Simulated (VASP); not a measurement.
# NiAgO2: structure and properties in VASP, part 3 of 8

What structure and properties does optB86b-vdW + U give NiAgO2, and how near are they to the measured ones? The start is a computed cell from the Materials Project.

VASP 6.6.1; optB86b-vdW, DFT+U (Ni d 5 eV), spin-polarised from a ferromagnetic start; plane waves and PAW (Ni, Ag, O).

Still holding for the runs below: The magnetic state follows from one typed start and may not be the lowest. The k-mesh is coarse for a metal.

So far. Step 2 (Full relaxation (optB86b-vdW + U)): It ends with a largest force of 0.001 eV/Å and a pressure of -0.10 GPa. The relaxed cell has a = 2.932, c = 12.186 Å (conventional setting).

### 3. Second relaxation

A relaxation keeps the plane waves of the cell it began with, so it is repeated from the new cell, on a basis made for it. The mesh changes with the cell too.

File INCAR:

```
SYSTEM = NiAgO2
PREC = Accurate
ENCUT = 520
EDIFF = 1E-06
NELM = 100
ISMEAR = 0
SIGMA = 0.05
LREAL = .FALSE.
ALGO = Normal
GGA = MK
AGGAC = 0
LUSE_VDW = .TRUE.
PARAM1 = 0.1234
PARAM2 = 1
LASPH = .TRUE.
NBANDS = 47
ISPIN = 2
MAGMOM = 1 1 0 0 0 0 0 0
LDAU = .TRUE.
LDAUTYPE = 2
LDAUL = 2 -1 -1
LDAUU = 5 0 0
LDAUJ = 0 0 0
LDAUPRINT = 1
LMAXMIX = 4
LORBIT = 11
LWAVE = .FALSE.
LCHARG = .FALSE.
KPAR = 4
IBRION = 2
NSW = 60
ISIF = 3
EDIFFG = -0.01
```

File POSCAR:

```
NiAgO2
1.0
    2.9317951339      0.0000000000      0.0000000000
   -1.4658975669      2.5390090646      0.0000000000
    0.0000000000      0.0000000000     12.1860535087
Ni Ag O
2 2 4
Direct
    0.0000000000      0.0000000000      0.5000000000
    0.0000000000      0.0000000000      0.0000000000
    0.6666666700      0.3333333300      0.7500000000
    0.3333333300      0.6666666700      0.2500000000
    0.3333333300      0.6666666700      0.4185300564
    0.6666666700      0.3333333300      0.9185300564
    0.6666666700      0.3333333300      0.5814699436
    0.3333333300      0.6666666700      0.0814699436
```

File KPOINTS:

```
Automatic mesh
0
Gamma
8 8 2
0 0 0
```

PAW data sets: Ni, Ag and O (PBE family, release 64).

On the command line:

```console
mpirun -np 4 vasp_std
```

The log of the run:

```text
[banner, memory and clock lines left out]
running    4 mpi-ranks, on    1 nodes
 distrk:  each k-point on    1 cores,    4 groups
 distr:  one band on    1 cores,    1 groups

 POSCAR found type information on POSCAR NiAgO
 POSCAR found :  3 types and       8 ions
 [... a notice as in an earlier step ...]

 [... a notice as in an earlier step ...]

 LDA part: xc-table for (Slater+PW92), standard interpolation
 POSCAR, INCAR and KPOINTS ok, starting setup
 FFT: planning ... GRIDC
 FFT: planning ... GRID_SOFT
 FFT: planning ... GRID
 WAVECAR not read
 entering main loop
       N       E                     dE             d eps       ncg     rms          rms(c)
DAV:   1     0.687194947664E+03    0.68719E+03   -0.31244E+04  3768   0.164E+03
DAV:   2     0.546759275679E+02   -0.63252E+03   -0.57768E+03  3960   0.417E+02
DAV:   3    -0.237130081999E+02   -0.78389E+02   -0.74901E+02  4119   0.154E+02
DAV:   4    -0.261115895772E+02   -0.23986E+01   -0.23808E+01  4466   0.285E+01
DAV:   5    -0.261463361893E+02   -0.34747E-01   -0.34736E-01  4580   0.353E+00    0.344E+01
DAV:   6    -0.210345595785E+02    0.51118E+01   -0.50270E+01  5144   0.980E+01    0.296E+01
DAV:   7    -0.191954680089E+02    0.18391E+01   -0.13833E+01  4691   0.827E+01    0.164E+01
DAV:   8    -0.193832351458E+02   -0.18777E+00   -0.36339E+00  5362   0.279E+01    0.102E+01
DAV:   9    -0.195559311060E+02   -0.17270E+00   -0.52570E-01  5113   0.701E+00    0.270E+00
DAV:  10    -0.195653851608E+02   -0.94541E-02   -0.10800E-01  5210   0.303E+00    0.700E-01
DAV:  11    -0.195681254096E+02   -0.27402E-02   -0.28373E-02  4937   0.180E+00    0.464E-01
DAV:  12    -0.195685402674E+02   -0.41486E-03   -0.50393E-03  4420   0.605E-01    0.204E-01
DAV:  13    -0.195688038638E+02   -0.26360E-03   -0.62765E-04  4647   0.229E-01    0.676E-02
DAV:  14    -0.195688333498E+02   -0.29486E-04   -0.16435E-04  5076   0.110E-01    0.246E-02
DAV:  15    -0.195688345737E+02   -0.12240E-05   -0.29981E-05  4393   0.500E-02    0.200E-02
DAV:  16    -0.195688332061E+02    0.13676E-05   -0.44224E-06  4268   0.308E-02    0.799E-03
DAV:  17    -0.195688324023E+02    0.80386E-06   -0.17460E-06  2750   0.153E-02
   1 F= -.19568832E+02 E0= -.19566717E+02  d E =-.195688E+02  mag=     2.0001
 curvature:   0.00 expect dE= 0.000E+00 dE for cont linesearch  0.000E+00
 trial: gam= 0.00000 g(F)=  0.351E-03 g(S)=  0.447E-04 ort = 0.000E+00 (trialstep = 0.100E+01)
 search vector abs. value=  0.396E-03
 bond charge predicted
       N       E                     dE             d eps       ncg     rms          rms(c)
DAV:   1    -0.195694254809E+02   -0.59227E-03   -0.98441E-02  3823   0.177E+00    0.193E-01
DAV:   2    -0.195690888057E+02    0.33668E-03   -0.38662E-03  4674   0.641E-01    0.118E-01
DAV:   3    -0.195690728758E+02    0.15930E-04   -0.24463E-04  4905   0.326E-01    0.981E-02
DAV:   4    -0.195690574501E+02    0.15426E-04   -0.49769E-05  4876   0.150E-01    0.502E-02
DAV:   5    -0.195690530629E+02    0.43872E-05   -0.11210E-05  5467   0.383E-02    0.121E-02
DAV:   6    -0.195690543271E+02   -0.12642E-05   -0.86367E-06  4334   0.580E-02    0.873E-03
DAV:   7    -0.195690545159E+02   -0.18875E-06   -0.70852E-07  2293   0.124E-02
   2 F= -.19569055E+02 E0= -.19566915E+02  d E =-.222114E-03  mag=     2.0000
 trial-energy change:   -0.000222  1 .order   -0.000233   -0.000396   -0.000070
 step:   1.2907(harm=  1.2156)  dis= 0.00266  next Energy=   -19.569064 (dE=-0.232E-03)
 reached required accuracy - stopping structural energy minimisation
```

Elapsed: 4.5 min, on 4 MPI ranks of Intel Xeon Platinum 8259CL at 2.50GHz (Skylake/Cascade Lake), shared host; peak memory 2.6 GiB.

From OUTCAR (step 3):

```text
  LATTYP: Found a hexagonal cell.
 ALAT       =     2.9317951339
 C/A-ratio  =     4.1565160430

 Found     20 irreducible k-points:

   k-points           NKPTS =     20   k-points in BZ     NKDIM =     20   number of bands    NBANDS=     47

   ENCUT  =  520.0 eV  38.22 Ry    6.18 a.u.   5.45  5.45 22.66*2*pi/ulx,y,z

   NELECT =      66.0000    total number of electrons

atom =   1  type =  1  l = 2

 onsite density matrix

spin component  1

  0.9611  0.0000 -0.0000 -0.0256 -0.0000
  0.0000  0.9465  0.0000  0.0000 -0.0256
 -0.0000  0.0000  0.9800  0.0000 -0.0000
 -0.0256  0.0000  0.0000  0.9465 -0.0000
 -0.0000 -0.0256 -0.0000 -0.0000  0.9611

spin component  2

  0.7367  0.0000 -0.0000 -0.3341  0.0000
  0.0000  0.5299  0.0000  0.0000 -0.3341
 -0.0000  0.0000  0.9788  0.0000 -0.0000
 -0.3341  0.0000  0.0000  0.5299 -0.0000
  0.0000 -0.3341 -0.0000 -0.0000  0.7367

 occupancies and eigenvectors

  o =  0.2836  v =  0.0000  0.0000  0.0000  0.0000  0.0000 -0.2299  0.7420  0.0000 -0.3117  0.5472      0.0000  0.0000  0.0000  0.0000  0.0000  0.0000  0.0000  0.0000  0.0000  0.0000
  o =  0.2836  v =  0.0000  0.0000  0.0000  0.0000  0.0000  0.5472  0.3117  0.0000  0.7420  0.2299      0.0000  0.0000  0.0000  0.0000  0.0000  0.0000  0.0000  0.0000  0.0000  0.0000
  o =  0.9272  v =  0.2333 -0.7360 -0.0000  0.3092 -0.5552  0.0000  0.0000  0.0000  0.0000  0.0000      0.0000  0.0000  0.0000  0.0000  0.0000  0.0000  0.0000  0.0000  0.0000  0.0000
  o =  0.9272  v = -0.5552 -0.3092 -0.0000 -0.7360 -0.2333  0.0000  0.0000  0.0000  0.0000  0.0000      0.0000  0.0000  0.0000  0.0000  0.0000  0.0000  0.0000  0.0000  0.0000  0.0000
  o =  0.9788  v =  0.0000  0.0000  0.0000  0.0000  0.0000 -0.0000  0.0000 -1.0000  0.0000 -0.0000      0.0000  0.0000  0.0000  0.0000  0.0000  0.0000  0.0000  0.0000  0.0000  0.0000
  o =  0.9800  v = -0.0000  0.0000 -1.0000  0.0000 -0.0000  0.0000  0.0000  0.0000  0.0000  0.0000      0.0000  0.0000  0.0000  0.0000  0.0000  0.0000  0.0000  0.0000  0.0000  0.0000
  o =  0.9804  v =  0.3092  0.5552  0.0000 -0.2333 -0.7360  0.0000  0.0000  0.0000  0.0000  0.0000      0.0000  0.0000  0.0000  0.0000  0.0000  0.0000  0.0000  0.0000  0.0000  0.0000
  o =  0.9804  v =  0.7360 -0.2333 -0.0000 -0.5552  0.3092  0.0000  0.0000  0.0000  0.0000  0.0000      0.0000  0.0000  0.0000  0.0000  0.0000  0.0000  0.0000  0.0000  0.0000  0.0000
  o =  0.9830  v =  0.0000  0.0000  0.0000  0.0000  0.0000  0.3117  0.5472  0.0000 -0.2299 -0.7420      0.0000  0.0000  0.0000  0.0000  0.0000  0.0000  0.0000  0.0000  0.0000  0.0000
  o =  0.9830  v =  0.0000  0.0000  0.0000  0.0000  0.0000  0.7420 -0.2299 -0.0000 -0.5472  0.3117      0.0000  0.0000  0.0000  0.0000  0.0000  0.0000  0.0000  0.0000  0.0000  0.0000

atom =   2  type =  1  l = 2

 onsite density matrix

spin component  1

  0.9611 -0.0000 -0.0000  0.0256 -0.0000
 -0.0000  0.9465 -0.0000  0.0000  0.0256
 -0.0000 -0.0000  0.9800 -0.0000 -0.0000
  0.0256  0.0000 -0.0000  0.9465  0.0000
 -0.0000  0.0256 -0.0000  0.0000  0.9611

spin component  2

  0.7367 -0.0000 -0.0000  0.3341  0.0000
 -0.0000  0.5299 -0.0000  0.0000  0.3341
 -0.0000 -0.0000  0.9788 -0.0000 -0.0000
  0.3341  0.0000 -0.0000  0.5299  0.0000
  0.0000  0.3341 -0.0000  0.0000  0.7367

 occupancies and eigenvectors

  o =  0.2836  v =  0.0000  0.0000  0.0000  0.0000  0.0000 -0.2299 -0.7420  0.0000  0.3118  0.5471      0.0000  0.0000  0.0000  0.0000  0.0000  0.0000  0.0000  0.0000  0.0000  0.0000
  o =  0.2836  v =  0.0000  0.0000  0.0000  0.0000  0.0000  0.5471 -0.3118  0.0000 -0.7420  0.2299      0.0000  0.0000  0.0000  0.0000  0.0000  0.0000  0.0000  0.0000  0.0000  0.0000
  o =  0.9272  v =  0.2333  0.7360 -0.0000 -0.3092 -0.5552  0.0000  0.0000  0.0000  0.0000  0.0000      0.0000  0.0000  0.0000  0.0000  0.0000  0.0000  0.0000  0.0000  0.0000  0.0000
  o =  0.9272  v = -0.5552  0.3092 -0.0000  0.7360 -0.2333  0.0000  0.0000  0.0000  0.0000  0.0000      0.0000  0.0000  0.0000  0.0000  0.0000  0.0000  0.0000  0.0000  0.0000  0.0000
  o =  0.9788  v =  0.0000  0.0000  0.0000  0.0000  0.0000 -0.0000 -0.0000 -1.0000 -0.0000 -0.0000      0.0000  0.0000  0.0000  0.0000  0.0000  0.0000  0.0000  0.0000  0.0000  0.0000
  o =  0.9800  v = -0.0000 -0.0000 -1.0000 -0.0000 -0.0000  0.0000  0.0000  0.0000  0.0000  0.0000      0.0000  0.0000  0.0000  0.0000  0.0000  0.0000  0.0000  0.0000  0.0000  0.0000
  o =  0.9804  v =  0.3092 -0.5552  0.0000  0.2333 -0.7360  0.0000  0.0000  0.0000  0.0000  0.0000      0.0000  0.0000  0.0000  0.0000  0.0000  0.0000  0.0000  0.0000  0.0000  0.0000
  o =  0.9804  v =  0.7360  0.2333 -0.0000  0.5552  0.3092  0.0000  0.0000  0.0000  0.0000  0.0000      0.0000  0.0000  0.0000  0.0000  0.0000  0.0000  0.0000  0.0000  0.0000  0.0000
  o =  0.9830  v =  0.0000  0.0000  0.0000  0.0000  0.0000  0.3118 -0.5472  0.0000  0.2299 -0.7420      0.0000  0.0000  0.0000  0.0000  0.0000  0.0000  0.0000  0.0000  0.0000  0.0000
  o =  0.9830  v =  0.0000  0.0000  0.0000  0.0000  0.0000  0.7420  0.2299 -0.0000  0.5472  0.3118      0.0000  0.0000  0.0000  0.0000  0.0000  0.0000  0.0000  0.0000  0.0000  0.0000

 E-fermi :   5.7119

 spin component 1
 k-point     1 :       0.0000    0.0000    0.0000
  band No.  band energies     occupation
    ...
     28       3.2245      1.00000
     29       4.2421      1.00000
     30       4.2421      1.00000
     31       4.7827      1.00000
     32       4.7827      1.00000
     33       6.0748      0.00000
     34       6.0748      0.00000
     35       6.3543      0.00000
     36       6.3543      0.00000
     37       7.6916      0.00000
    ...

 k-point     2 :       0.1250   -0.0000    0.0000
  band No.  band energies     occupation
    ...
     29       3.7679      1.00000
     30       4.2107      1.00000
     31       4.5365      1.00000
     32       4.7352      1.00000
     33       5.5824      0.99988
     34       5.9345      0.00000
     35       5.9901      0.00000
     36       6.2830      0.00000
     37       7.9785      0.00000
     38       9.1038      0.00000
    ...

 k-point     3 :       0.2500   -0.0000    0.0000
  band No.  band energies     occupation
    ...
     30       3.9373      1.00000
     31       4.0298      1.00000
     32       4.4694      1.00000
     33       4.4708      1.00000
     34       5.2526      1.00000
     35       5.8966      0.00000
     36       6.2178      0.00000
     37       8.3934      0.00000
     38       9.0756      0.00000
     39      13.4037      0.00000
    ...

 k-point     4 :       0.3750   -0.0000    0.0000
  band No.  band energies     occupation
    ...
     30       3.7159      1.00000
     31       4.0046      1.00000
     32       4.2371      1.00000
     33       4.9848      1.00000
     34       5.1772      1.00000
     35       5.9153      0.00000
     36       6.2570      0.00000
     37       8.4995      0.00000
     38       9.0676      0.00000
     39      14.1383      0.00000
    ...

Total vdW correction in eV:     12.8963485

  Total       -0.0395872     -0.0395872      0.0749332     -0.0000000      0.0000000     -0.0000000
  in kB       -0.6998313     -0.6998313      1.3246856     -0.0000000      0.0000000     -0.0000000
  external PRESSURE =      -0.0249923 kB  Pullay stress =       0.0000000 kB

  energy-cutoff  :      520.00
  volume of cell :       90.63
      direct lattice vectors                 reciprocal lattice vectors
     2.930869772 -0.000000000  0.000000000     0.341195644  0.196989397  0.000000000
    -1.465434886  2.538207677 -0.000000000     0.000000000  0.393978794 -0.000000000
    -0.000000000  0.000000000 12.182827139    -0.000000000 -0.000000000  0.082082754

 POSITION                                       TOTAL-FORCE (eV/Angst)
 -----------------------------------------------------------------------------------
     -0.00000      0.00000      6.09141        -0.000000     -0.000000     -0.000000
     -0.00000      0.00000      0.00000        -0.000000     -0.000000     -0.000000
      1.46543      0.84607      9.13712        -0.000000      0.000000     -0.000000
     -0.00000      1.69214      3.04571         0.000000     -0.000000     -0.000000
     -0.00000      1.69214      5.09682         0.000000      0.000000     -0.007902
      1.46543      0.84607     11.18824        -0.000000     -0.000000     -0.007902
      1.46543      0.84607      7.08601        -0.000000     -0.000000      0.007902
     -0.00000      1.69214      0.99459         0.000000      0.000000      0.007902
 -----------------------------------------------------------------------------------
    total drift:                                0.000000     -0.000000      0.000000

  FREE ENERGIE OF THE ION-ELECTRON SYSTEM (eV)
  ---------------------------------------------------
  free  energy   TOTEN  =       -19.5690545159 eV

  energy  without entropy=      -19.5647760876  energy(sigma->0) =      -19.56691530

Total vdW correction in eV:     12.8963576

 total charge
# of ion       s       p       d       tot
------------------------------------------
    1        0.412   0.587   8.275   9.274
    2        0.412   0.587   8.275   9.274
    3        0.418   0.308   9.125   9.851
    4        0.418   0.308   9.125   9.851
    5        1.564   3.391   0.000   4.955
    6        1.564   3.391   0.000   4.955
    7        1.564   3.391   0.000   4.955
    8        1.564   3.391   0.000   4.955
--------------------------------------------------
tot          7.917  15.352  34.801  58.071

 magnetization (x)
# of ion       s       p       d       tot
------------------------------------------
    1        0.007   0.009   1.283   1.298
    2        0.007   0.009   1.283   1.298
    3       -0.007   0.010  -0.094  -0.091
    4       -0.007   0.010  -0.094  -0.091
    5        0.011  -0.106   0.000  -0.096
    6        0.011  -0.106   0.000  -0.096
    7        0.011  -0.106   0.000  -0.096
    8        0.011  -0.106   0.000  -0.096
--------------------------------------------------
tot          0.041  -0.386   2.377   2.032

[... 4 parts as in an earlier step ...]

[... 11 further parts left out ...]
```

Little changed from the start: no atom moved by 0.005 Å and no cell edge by 0.1 %.

Numbers from this step:

```yaml
irreducible_k_points: 20
free_energy_toten: -19.57 eV
energy_at_zero_smearing: -19.57 eV
fermi_energy: 5.712 eV
pressure: -0.002499 GPa
scf_cycles_over_all_ionic_steps: 24
```

It ends with a largest force of 0.008 eV/Å and a pressure of 0.00 GPa. The volume moved by only 0.09 %, so the volume is settled.

(Continued in part 4 of 8.)

[Lines on the potential files, build, host, timing and source positions are cut from VASP's logs without a mark.]

[Logs are printed without paths, hosts, clocks, repeated set-up lines and the standing remarks that a program may print on its own settings, such as how far it seeks lower states.]

[Hosts, paths, dates, database ids (printed as entryN), source tags and the programs' standing remarks are cut or masked in the printed files.]

[A measured line is paired with the nearest computed mode of its activity, which favours agreement.]

[In band tables of VASP the shares of atoms and orbitals are scaled to a sum of 1 inside the atoms' spheres.]
